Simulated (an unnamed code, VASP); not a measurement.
NbTe2: VASP beside the unnamed code

```xyz
3
Lattice="4.0995 0.0000 0.0000 -2.0497 3.5502 0.0000 0.0000 0.0000 32.0000" Properties=species:S:1:pos:R:3 pbc="T T T"
Nb    0.0000    0.0000   16.0000
Te    0.0000    2.3668   17.7385
Te    2.0497    1.1834   14.2615
```

The cell was built by a generator and needn't be a form met in nature.

Alike in both runs: task single point; functional PBE; dispersion D3(BJ); k mesh 6 × 6 × 1; occupations gaussian, width 0.1 eV; no spin polarisation.

|  | VASP | unnamed code |
| --- | --- | --- |
| version | VASP 6.6.1 | unnamed code |
| potentials or method | VASP PAW PBE potentials, release 64 (Nb_sv, Te) | scalar-relativistic, plane waves, PAW |
| plane-wave cutoff (eV) | 520 | 420 |
| valence electrons in the cell | 25 | 45 |

|  | VASP | unnamed code | unnamed code less VASP |
| --- | --- | --- | --- |
| gap on the k mesh at the Fermi level (eV) | none | none | - |
| rms of the force components (eV/Å) | 0.342 | 0.341 | -0.0007 |
| work function, face that differs most (eV) | 4.73 | 4.74 | +0.002 |

Atom by atom the forces differ by 0.001 eV/Å (rms over components). A gap of «none» marks a metal or a gap that the smearing closes. The functional is the same, so the differences come from potentials, cutoffs and numerics. The two sets of potentials don't hold the same shells in valence.

The runs have no spin-orbit coupling, so splittings on Te are missing.
